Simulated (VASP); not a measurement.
Here is the system:

```
MnSb
1.0
    2.01896    -3.49695     0.00000
    2.01896     3.49695     0.00000
    0.00000     0.00000     5.49646
Mn Sb
2 2
Cartesian
  0.00000   0.00000   2.74823
  0.00000   0.00000   0.00000
  2.01896   1.16565   1.37412
  2.01896  -1.16565   4.12235
```
Starting moments (μB, in the order of the record's atoms Mn Mn Sb Sb): 3.0 3.0 -0.1 -0.1.

These are PBE GGA with D3 dispersion (zero damping), VASP's PBE PAW potentials (set 64) (plane waves; VASP) values and carry that method's errors. Run with 520 eV cut-off, 10×10×6 Γ-centred mesh, tetrahedra with Blöchl corrections, potentials Mn_pv Sb.

The cores are frozen, which limits the accuracy of field gradients.

**Question.** Give the principal components of the electric field gradient (V/Å²) and the asymmetry η at each nucleus.

**Answer.** 
```tsv
atom	Vxx	Vyy	Vzz	η
Mn1	28.0	28.0	-56.0	0.00
Mn2	28.0	28.0	-56.0	0.00
Sb3	-26.6	-26.6	53.1	0.00
Sb4	-26.6	-26.6	53.1	0.00
```

The compound is MnSb in the NiAs type structure. It was relaxed first, which changed the volume by -9 %.
